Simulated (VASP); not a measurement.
# OsO (P6/mmm) in VASP: single point with LDA

Aim: the single point of OsO with LDA.

Program: VASP 6.6.1. These are calculated values, not measurements. Logs are shortened: lines on timing, memory, paths and dates and some standing lists are left out, and cuts for length are marked.

**1. The structure**

The structure is hexagonal, space group P6/mmm (No. 191). Conventional cell: a = 3.321 Å, b = 3.321 Å, c = 4.659 Å, α = 90.00°, β = 90.00°, γ = 120.00°. Os (site symmetry 6/mmm) is surrounded by 2 O at 2.33 Å. O (site symmetry 6/mmm) has 2 Os at 2.33 Å as nearest neighbours.

The cell was built by a generator and needn't be a form met in nature.

**2. Single point, LDA**

run.py

```python
from ase.calculators.vasp import Vasp
from ase.dft.bandgap import bandgap
from ase.io import read

atoms = read('OsO.cif')
calc = Vasp(
    directory='calc',
    xc='lda',
    pp='LDA',
    setups='gw',
    prec='Accurate',
    encut=600,
    ediff=1e-07,
    ismear=0,
    sigma=0.1,
    lreal=False,
    lasph=True,
    nelm=60,
    algo='Normal',
    isif=2,
    lwave=False,
    lcharg=False,
    kpts=[9, 9, 6],
    gamma=True,
    nbands=18,
)
atoms.calc = calc

print('energy (eV):', atoms.get_potential_energy())
print('free energy (eV):', atoms.get_potential_energy(force_consistent=True))
print('forces (eV/A):')
print(atoms.get_forces())
print('stress (eV/A^3, Voigt):', atoms.get_stress())
print('Fermi level (eV):', calc.get_fermi_level())
gap, top, bottom = bandgap(calc)
print('band gap (eV):', gap, 'from (spin, k, band)', top, 'to', bottom)
```

OsO.cif

```cif
data_OsO
_cell_length_a 3.32111676
_cell_length_b 3.32111676
_cell_length_c 4.65903290
_cell_angle_alpha 90.00000000
_cell_angle_beta 90.00000000
_cell_angle_gamma 120.00000003
_space_group_name_H-M_alt 'P1'
_space_group_name_Hall 'P 1'
_space_group_IT_number 1
loop_
_space_group_symop_operation_xyz
'x,y,z'
loop_
_atom_site_label
_atom_site_type_symbol
_atom_site_symmetry_multiplicity
_atom_site_Wyckoff_symbol
_atom_site_fract_x
_atom_site_fract_y
_atom_site_fract_z
_atom_site_occupancy
Os1 Os 1 a 0.0000000000 0.0000000000 0.5000000000 1
O1 O 1 a 0.0000000000 0.0000000000 0.0000000000 1
```

Potentials or basis: VASP PAW LDA potentials, release 64 (Os_sv_GW, O_GW).

Started as:

```bash
$ python run.py
```

What it wrote:

```text
energy (eV): -14.36980105
free energy (eV): -14.37909381
forces (eV/A):
[[0. 0. 0.]
 [0. 0. 0.]]
stress (eV/A^3, Voigt): [ 1.62384175e-01  1.62384175e-01  5.34963204e-01 -0.00000000e+00
  0.00000000e+00 -8.73811278e-11]
Fermi level (eV): 1.1210356
band gap (eV): 0.0 from (spin, k, band) (None, None, None) to (None, None, None)
```

OUTCAR:

```text
ENCUT = 600.000000
   EDIFF = 1.00e-07
   PREC = Accurate
   ISIF = 2
   ISMEAR = 0
   NELM = 60
   LASPH = .TRUE.
   LREAL = .FALSE.

 ion  position               nearest neighbor table
   1  0.000  0.000  0.500-   2 2.33   2 2.33
   2  0.000  0.000  0.000-   1 2.33   1 2.33

  LATTYP: Found a hexagonal cell.
 ALAT       =     3.3211167600
 C/A-ratio  =     1.4028512807

  Lattice vectors:

 A1 = (   3.3211167600,   0.0000000000,   0.0000000000)
 A2 = (  -1.6605583815,   2.8761714822,   0.0000000000)
 A3 = (   0.0000000000,   0.0000000000,   4.6590329000)

Analysis of symmetry for initial positions (statically):
=====================================================================
 Subroutine PRICEL returns:
 Original cell was already a primitive cell.

 Routine SETGRP: Setting up the symmetry group for a
 hexagonal supercell.

 Subroutine GETGRP returns: Found 24 space group operations
 (whereof 24 operations were pure point group operations)
 out of a pool of 24 trial point group operations.

The static configuration has the point symmetry D_6h.

Analysis of symmetry for dynamics (positions and initial velocities):
=====================================================================
 Subroutine PRICEL returns:
 Original cell was already a primitive cell.

 Routine SETGRP: Setting up the symmetry group for a
 hexagonal supercell.

 Subroutine GETGRP returns: Found 24 space group operations
 (whereof 24 operations were pure point group operations)
 out of a pool of 24 trial point group operations.

The dynamic configuration has the point symmetry D_6h.

 Subroutine INISYM returns: Found 24 space group operations
 (whereof 24 operations are pure point group operations),
 and found     1 'primitive' translations

----------------------------------------------------------------------------------------

                                     Primitive cell

  volume of cell :      44.5036

  direct lattice vectors                    reciprocal lattice vectors
     3.321116760  0.000000000  0.000000000     0.301103536  0.173842208  0.000000000
    -1.660558382  2.876171482  0.000000000     0.000000000  0.347684415  0.000000000
     0.000000000  0.000000000  4.659032900     0.000000000  0.000000000  0.214636819

  length of vectors
     3.321116760  3.321116760  4.659032900     0.347684415  0.347684415  0.214636819

  position of ions in fractional coordinates (direct lattice)
     0.000000000  0.000000000  0.500000000
     0.000000000  0.000000000  0.000000000

  ion indices of the primitive-cell ions
   primitive index   ion index
                 1           1
                 2           2

----------------------------------------------------------------------------------------

 KPOINTS: KPOINTS created by Atomic Simulation Env

Automatic generation of k-mesh.
 Grid dimensions read from file:
 generate k-points for:    9    9    6

 Generating k-lattice:

  Cartesian coordinates                     Fractional coordinates (reciprocal lattice)
     0.033455948  0.019315801  0.000000000     0.111111111  0.000000000  0.000000000
     0.000000000  0.038631602  0.000000000     0.000000000  0.111111111  0.000000000
     0.000000000  0.000000000  0.035772803     0.000000000  0.000000000  0.166666667

  Length of vectors
     0.038631602  0.038631602  0.035772803

  Shift w.r.t. Gamma in fractional coordinates (k-lattice)
     0.000000000  0.000000000  0.000000000

 Subroutine IBZKPT returns following result:
 ===========================================

 Found     48 irreducible k-points:

 Following reciprocal coordinates:
            Coordinates               Weight
  0.000000  0.000000  0.000000      1.000000
  0.111111 -0.000000  0.000000      6.000000
  0.222222 -0.000000  0.000000      6.000000
  0.333333 -0.000000  0.000000      6.000000
  0.444444 -0.000000  0.000000      6.000000
  0.111111  0.111111  0.000000      6.000000
[... 16 lines left out ...]
  0.333333  0.222222  0.166667     24.000000
  0.333333  0.333333  0.166667      4.000000
 [... further k-points ...]
   k-points           NKPTS =     48   k-points in BZ     NKDIM =     48   number of bands    NBANDS=     18
   number of dos      NEDOS =    301   number of ions     NIONS =      2
   total plane-waves  NPLWV =  31360
   dimension x,y,z NGX =    28 NGY =   28 NGZ =   40
   dimension x,y,z NGXF=    56 NGYF=   56 NGZF=   80
   ions per type =               1   1
   NGX,Y,Z   is equivalent  to a cutoff of  14.02, 14.02, 14.27 a.u.
   NGXF,Y,Z  is equivalent  to a cutoff of  28.03, 28.03, 28.55 a.u.
 SYSTEM =  unknown system
   PREC   = accura    normal or accurate (medium, high low for compatibility)
   ISTART =      0    job   : 0-new  1-cont  2-samecut
   ICHARG =      2    charge: 1-file 2-atom 10-const
   ISPIN  =      1    spin polarized calculation?
   LNONCOLLINEAR =      F non collinear calculations
   LSORBIT =      F    spin-orbit coupling
   LASPH  =      T    aspherical Exc in radial PAW
   ENCUT  =  600.0 eV  44.10 Ry    6.64 a.u.   6.63  6.63  9.31*2*pi/ulx,y,z
   NELM   =     60;   NELMIN=  2; NELMDL= -5     # of ELM steps
   EDIFF  = 0.1E-06   stopping-criterion for ELM
   LREAL  =      F    real-space projection
   EDIFFG = 0.1E-05   stopping-criterion for IOM
   NSW    =      0    number of steps for IOM
   IBRION =     -1    ionic relax: 0-MD 1-quasi-New 2-CG
   NFREE  =      0    steps in history (QN), initial steepest desc. (CG)
   ISIF   =      2    stress and relaxation
   ISYM   =      2    0-nonsym 1-usesym 2-fastsym
   POTIM  = 0.5000    time-step for ionic-motion
   TEBEG  =    0.0;   TEEND  =   0.0 temperature during run
   PSTRESS=    0.0 pullay stress
   NELECT =      22.0000    total number of electrons
   NUPDOWN=      -1.0000    fix difference up-down
   EMIN   =  10.00;   EMAX   =-10.00  energy-range for DOS
   EFERMI =   0.00;   METHOD = LEGACY
   ISMEAR =     0;   SIGMA  =   0.10  broadening in eV -4-tet -1-fermi 0-gaus
   EFERMI_NEDOS =   21; number of points for ismear=-14 and -15
   IALGO  =     38    algorithm
   IMIX   =      4    mixing-type and parameters
     AMIX     =   0.40;   BMIX     =  1.00
     AMIX_MAG =   1.60;   BMIX_MAG =  1.00
  volume/ion in A,a.u.               =      22.25       150.16
  Fermi-wavevector in a.u.,A,eV,Ry     =   1.294447  2.446149 22.797815  1.675592
  Thomas-Fermi vector in A             =   2.426029
   LORBIT       =      0    0 simple, 1 ext, 2 COOP (PROOUT), +10 PAW based schemes
   GGA     = CA    functional components
   LHFCALC =     F    Hartree Fock is set to
   AEXX    =    0.0000 exact exchange contribution
   IVDW    =     0    specifies the selected vdW correction
   LEPSILON=     F    determine dielectric tensor
   LRPA    =     F    only Hartree local field effects (RPA)
 non-spin polarized calculation
 Gauss-broadening in eV      SIGMA  =   0.10
  energy-cutoff  :      600.00
  volume of cell :       44.50
 maximum number of plane-waves:      1507
 NGX is ok and might be reduce to    28
   NGX = 13   NGY = 13   NGZ = 19

 number of electron      22.0000000 magnetization

 Free energy of the ion-electron system (eV)
  ---------------------------------------------------
  ext. energy  EPLUGINS =         0.00000000
  ---------------------------------------------------
  free energy    TOTEN  =       -14.37909381 eV

  energy without entropy =      -14.36050830  energy(sigma->0) =      -14.36980105

 E-fermi :   1.1210     XC(G=0):  -9.9675

 val. band max:        1.1118887678   @ k =   0.4444  -0.0000   0.1667
 cond. band min:       1.1410927107   @ k =   0.3333   0.2222   0.3333
 fundamental gap:      0.0292039429
 Fermi energy:         1.1210356036

 k-point     1 :       0.0000    0.0000    0.0000
  band No.  band energies     occupation
      1     -84.7483      2.00000
      2     -44.5014      2.00000
      3     -44.0398      2.00000
      4     -44.0398      2.00000
      5     -15.3531      2.00000
      6      -2.8804      2.00000
[... 10 lines left out ...]
     17      15.2413      0.00000
     18      18.8554      0.00000
[... 463 lines left out ...]
 k-point    24 :       0.3333    0.3333    0.1667
  band No.  band energies     occupation
      1     -84.7448      2.00000
      2     -44.4924      2.00000
      3     -44.0950      2.00000
      4     -44.0950      2.00000
      5     -15.0294      2.00000
      6      -2.2306      2.00000
[... 10 lines left out ...]
     17      14.0327      0.00000
     18      14.0327      0.00000

 [... further k-points ...]

------------------------ aborting loop because EDIFF is reached ----------------------------------------

  FORCE on cell =-STRESS in cart. coord.  units (eV):
  Direction    XX          YY          ZZ          XY          YZ          ZX
  --------------------------------------------------------------------------------------
  -------------------------------------------------------------------------------------
  Total       -7.2266697     -7.2266697    -23.8077534      0.0000000     -0.0000000     -0.0000000
  in kB     -260.1681282   -260.1681280   -857.1055378      0.0000001     -0.0000000     -0.0000000
  external PRESSURE =    -459.1472647 kB  Pullay stress =       0.0000000 kB

 VOLUME and BASIS-vectors are now :
 -----------------------------------------------------------------------------
  energy-cutoff  :      600.00
  volume of cell :       44.50
      direct lattice vectors                 reciprocal lattice vectors
     3.321116760  0.000000000  0.000000000     0.301103536  0.173842208  0.000000000
    -1.660558382  2.876171482  0.000000000     0.000000000  0.347684415  0.000000000
     0.000000000  0.000000000  4.659032900     0.000000000  0.000000000  0.214636819

 POSITION                                       TOTAL-FORCE (eV/Angst)
 -----------------------------------------------------------------------------------
      0.00000      0.00000      2.32952         0.000000      0.000000      0.000000
      0.00000      0.00000      0.00000         0.000000      0.000000      0.000000
 -----------------------------------------------------------------------------------
    total drift:                               -0.000000      0.000000      0.000000

  FREE ENERGIE OF THE ION-ELECTRON SYSTEM (eV)
  ---------------------------------------------------
  free  energy   TOTEN  =       -14.3790938080 eV

  energy  without entropy=      -14.3605082961  energy(sigma->0) =      -14.36980105
```

INCAR:

```text
ENCUT = 600.000000
SIGMA = 0.100000
EDIFF = 1.00e-07
ALGO = Normal
PREC = Accurate
ISIF = 2
ISMEAR = 0
NBANDS = 18
NELM = 60
LASPH = .TRUE.
LCHARG = .FALSE.
LWAVE = .FALSE.
LREAL = .FALSE.
```

Run time: 40 s. Hardware: 1 thread of Intel Xeon 6975P-C (Granite Rapids), shared host; peak memory 0.18 GiB.

What came out:

```yaml
Free_energy: -14.3791 eV
Pressure: -45.9 GPa
Band_gap_on_the_k_mesh: none (metal or under the smearing width)
```

Caveat: the pressure on the cell as given is tens of GPa. The run has no spin-orbit coupling, so splittings on Os are missing.
